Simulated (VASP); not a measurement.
# CdTeO3 (P2_1/m) in VASP: single point with r2SCAN

Aim: the single point of CdTeO3 with r2SCAN.

All numbers are computed with VASP 6.6.1; they aren't measurements. Logs are shortened: lines on timing, memory, paths and dates and some standing lists are left out, and cuts for length are marked.

### 1 The crystal as given

Symmetry: P2_1/m, No. 11, monoclinic system. The conventional cell has a = 4.024 Å, b = 5.477 Å, c = 7.163 Å, α = 90.00°, β = 91.75°, γ = 90.00°. Cd (site symmetry m) is surrounded by 6 O at 2.42 to 2.44 Å. Te (site symmetry m) has 4 O at 1.93 to 2.02 Å as nearest neighbours. O (site symmetry 1) is surrounded by 1 Te at 1.93 Å. Around O (site symmetry m) lie 2 Te at 2.00 to 2.02 Å.

The cell was built by a generator and needn't be a form met in nature.

### 2 Single point, r2SCAN

INCAR reads:

```
SYSTEM = CdTeO3
PREC     = Accurate       ! precision mode
ENCUT    = 520            ! plane-wave cutoff, eV
EDIFF    = 1E-6           ! SCF threshold, eV
ISMEAR   = 0              ! smearing method
SIGMA    = 0.03           ! smearing width, eV
LREAL    = .False.        ! projectors in reciprocal space
LASPH    = .True.         ! aspherical terms in the spheres
NELM     = 150            ! most SCF steps
ALGO     = Normal         ! electronic algorithm
ISIF     = 2              ! what is computed and relaxed
LWAVE    = .False.        ! write WAVECAR
LCHARG   = .False.        ! write CHGCAR
METAGGA  = R2SCAN         ! meta-GGA
LMIXTAU  = .True.       
KPAR     = 4
```

KPOINTS reads:

```
regular mesh
0
Gamma
  6 6 4
  0 0 0
```

POSCAR reads:

```
CdTeO3
1.0
    4.0243980000      0.0000000000      0.0000000000
    0.0000000000      5.4773100000      0.0000000000
   -0.2182630000      0.0000000000      7.1599600000
Cd Te O
2 2 6
Direct
    0.2450410000      0.7500000000      0.3854450000
    0.7549590000      0.2500000000      0.6145550000
    0.2646650000      0.7500000000      0.8474910000
    0.7353350000      0.2500000000      0.1525090000
    0.2572040000      0.4953360000      0.6617130000
    0.7427960000      0.5046640000      0.3382870000
    0.7427960000      0.9953360000      0.3382870000
    0.2572040000      0.0046640000      0.6617130000
    0.2333900000      0.2500000000      0.1547810000
    0.7666100000      0.7500000000      0.8452190000
```

Potentials or basis: VASP PAW PBE potentials, release 64 (Cd, Te, O).

Launch:

```sh
$ cat potpaw_PBE.64/Cd/POTCAR potpaw_PBE.64/Te/POTCAR potpaw_PBE.64/O/POTCAR > POTCAR
$ mpirun -np 4 vasp_std > vasp.out
```

OUTCAR:

```text
SYSTEM = CdTeO3
   PREC = Accurate
   ENCUT = 520
   EDIFF = 1E-6
   ISMEAR = 0
   LREAL = .False.
   LASPH = .True.
   NELM = 150
   ISIF = 2
   METAGGA = R2SCAN

 ion  position               nearest neighbor table
   1  0.245  0.750  0.385-   5 2.42   8 2.42   6 2.44   7 2.44   7 2.44   6 2.44   3 3.31   2 3.77
                             2 3.77   2 3.78   2 3.78
   2  0.755  0.250  0.615-   6 2.42   7 2.42   5 2.44   8 2.44   5 2.44   8 2.44   4 3.31   1 3.77
                             1 3.77   1 3.78   1 3.78
   3  0.265  0.750  0.847-   5 1.93   8 1.93  10 2.00  10 2.02   1 3.31
   4  0.735  0.250  0.153-   6 1.93   7 1.93   9 2.00   9 2.02   2 3.31
   5  0.257  0.495  0.662-   3 1.93   1 2.42   2 2.44   2 2.44
   6  0.743  0.505  0.338-   4 1.93   2 2.42   1 2.44   1 2.44
   7  0.743  0.995  0.338-   4 1.93   2 2.42   1 2.44   1 2.44
   8  0.257  0.005  0.662-   3 1.93   1 2.42   2 2.44   2 2.44
   9  0.233  0.250  0.155-   4 2.00   4 2.02
  10  0.767  0.750  0.845-   3 2.00   3 2.02

  LATTYP: Found a simple monoclinic cell.
 ALAT       =     4.0243980000
 B/A-ratio  =     1.3610259224
 C/A-ratio  =     1.7799645993
 COS(beta)  =    -0.0304696756

  Lattice vectors:

 A1 = (   4.0243980000,   0.0000000000,   0.0000000000)
 A2 = (   0.0000000000,   5.4773100000,   0.0000000000)
 A3 = (  -0.2182630000,   0.0000000000,   7.1599600000)

Analysis of symmetry for initial positions (statically):
=====================================================================
 Subroutine PRICEL returns:
 Original cell was already a primitive cell.

 Routine SETGRP: Setting up the symmetry group for a
 simple monoclinic supercell.

 Subroutine GETGRP returns: Found  4 space group operations
 (whereof  2 operations were pure point group operations)
 out of a pool of  4 trial point group operations.

The static configuration has the point symmetry S_2 .
 The point group associated with its full space group is C_2h.

Analysis of symmetry for dynamics (positions and initial velocities):
=====================================================================
 Subroutine PRICEL returns:
 Original cell was already a primitive cell.

 Routine SETGRP: Setting up the symmetry group for a
 simple monoclinic supercell.

 Subroutine GETGRP returns: Found  4 space group operations
 (whereof  2 operations were pure point group operations)
 out of a pool of  4 trial point group operations.

The dynamic configuration has the point symmetry S_2 .
 The point group associated with its full space group is C_2h.

 Subroutine INISYM returns: Found  4 space group operations
[... 119 lines left out ...]
   ISIF   =      2    stress and relaxation
   ISYM   =      2    0-nonsym 1-usesym 2-fastsym
   POTIM  = 0.5000    time-step for ionic-motion
   TEBEG  =    0.0;   TEEND  =   0.0 temperature during run
   PSTRESS=    0.0 pullay stress
   NELECT =      72.0000    total number of electrons
   NUPDOWN=      -1.0000    fix difference up-down
   EMIN   =  10.00;   EMAX   =-10.00  energy-range for DOS
   EFERMI =   0.00;   METHOD = LEGACY
   ISMEAR =     0;   SIGMA  =   0.03  broadening in eV -4-tet -1-fermi 0-gaus
   EFERMI_NEDOS =   21; number of points for ismear=-14 and -15
   IALGO  =     38    algorithm
   IMIX   =      4    mixing-type and parameters
     AMIX     =   0.40;   BMIX     =  1.00
     AMIX_MAG =   1.60;   BMIX_MAG =  1.00
  volume/ion in A,a.u.               =      15.78       106.51
  Fermi-wavevector in a.u.,A,eV,Ry     =   1.260258  2.381542 21.609448  1.588250
  Thomas-Fermi vector in A             =   2.393776
   LORBIT       =      0    0 simple, 1 ext, 2 COOP (PROOUT), +10 PAW based schemes
   METAGGA = R2SCAN    functional components
   LHFCALC =     F    Hartree Fock is set to
   AEXX    =    0.0000 exact exchange contribution
   IVDW    =     0    specifies the selected vdW correction
   LEPSILON=     F    determine dielectric tensor
   LRPA    =     F    only Hartree local field effects (RPA)
 non-spin polarized calculation
 Gauss-broadening in eV      SIGMA  =   0.03
  energy-cutoff  :      520.00
  volume of cell :      157.83
 maximum number of plane-waves:      4283
 NGX is ok and might be reduce to    30
   NGX = 15   NGY = 21   NGZ = 27

 number of electron      72.0000020 magnetization

 Free energy of the ion-electron system (eV)
  ---------------------------------------------------
  ext. energy  EPLUGINS =         0.00000000
  ---------------------------------------------------
  free energy    TOTEN  =      -138.31825502 eV

  energy without entropy =     -138.31825502  energy(sigma->0) =     -138.31825502

 E-fermi :   3.0373     XC(G=0): -10.5341

 val. band max:        2.8390225973   @ k =   0.5000   0.3333   0.0000
 cond. band min:       4.8041182317   @ k =   0.0000   0.0000   0.5000
 fundamental gap:      1.9650956344
 Fermi energy:         3.0373453228

 k-point     1 :       0.0000    0.0000    0.0000
  band No.  band energies     occupation
      1     -17.5634      2.00000
      2     -17.3446      2.00000
      3     -15.5937      2.00000
      4     -15.4095      2.00000
      5     -15.2701      2.00000
      6     -15.1491      2.00000
[... 1093 lines left out ...]
     42       9.2259      0.00000
     43      10.1328      0.00000

 [... further k-points ...]
[... 5 lines left out ...]
  --------------------------------------------------------------------------------------
  -------------------------------------------------------------------------------------
  Total       -5.3591697     -4.9782216     -4.1022789      0.0000000      0.0000000      0.2473811
  in kB      -54.4038015    -50.5365933    -41.6444306      0.0000000      0.0000000      2.5112978
  external PRESSURE =     -48.8616084 kB  Pullay stress =       0.0000000 kB

 VOLUME and BASIS-vectors are now :
 -----------------------------------------------------------------------------
  energy-cutoff  :      520.00
  volume of cell :      157.83
      direct lattice vectors                 reciprocal lattice vectors
     4.024398000  0.000000000  0.000000000     0.248484370  0.000000000  0.007574755
     0.000000000  5.477310000  0.000000000     0.000000000  0.182571372  0.000000000
    -0.218263000  0.000000000  7.159960000     0.000000000  0.000000000  0.139665585

 POSITION                                       TOTAL-FORCE (eV/Angst)
 -----------------------------------------------------------------------------------
      0.90201      4.10798      2.75977        -0.004512      0.000000      0.065674
      2.90412      1.36933      4.40019         0.004512      0.000000     -0.065674
      0.88014      4.10798      6.06800        -0.015957      0.000000     -0.766056
      2.92599      1.36933      1.09196         0.015957      0.000000      0.766056
      0.89066      2.71311      4.73784        -0.008408      0.423276      0.322103
      2.91547      2.76420      2.42212         0.008408     -0.423276     -0.322103
      2.91547      5.45176      2.42212         0.008408      0.423276     -0.322103
      0.89066      0.02555      4.73784        -0.008408     -0.423276      0.322103
      0.90547      1.36933      1.10823        -0.033526      0.000000      0.149652
      2.90066      4.10798      6.05173         0.033526      0.000000     -0.149652
 -----------------------------------------------------------------------------------
    total drift:                                0.000000      0.000000      0.000000

  FREE ENERGIE OF THE ION-ELECTRON SYSTEM (eV)
  ---------------------------------------------------
  free  energy   TOTEN  =      -138.3182550209 eV

  energy  without entropy=     -138.3182550209  energy(sigma->0) =     -138.31825502
```

Run time: 8.9 min. Hardware: 4 MPI ranks of Intel Xeon Platinum 8488C (Sapphire Rapids), shared host; peak memory 0.49 GiB.

Results:

```yaml
Free_energy: -138.3183 eV
Pressure: -4.9 GPa
Largest_force: 0.766 eV/Å
Band_gap_on_the_k_mesh: 1.97 eV, indirect (least direct gap 2.69 eV)
```

Forces on the atoms (eV/Å):
```
Cd  -0.005  0.000  0.066
Cd   0.005  0.000 -0.066
Te  -0.016  0.000 -0.766
Te   0.016  0.000  0.766
O   -0.008  0.423  0.322
O    0.008 -0.423 -0.322
O    0.008  0.423 -0.322
O   -0.008 -0.423  0.322
O   -0.034  0.000  0.150
O    0.034  0.000 -0.150
```

Caveat: the PAW data sets were made with another functional, which shifts forces and pressure a little; spin-orbit coupling is left out, which moves the levels of the heavy elements.
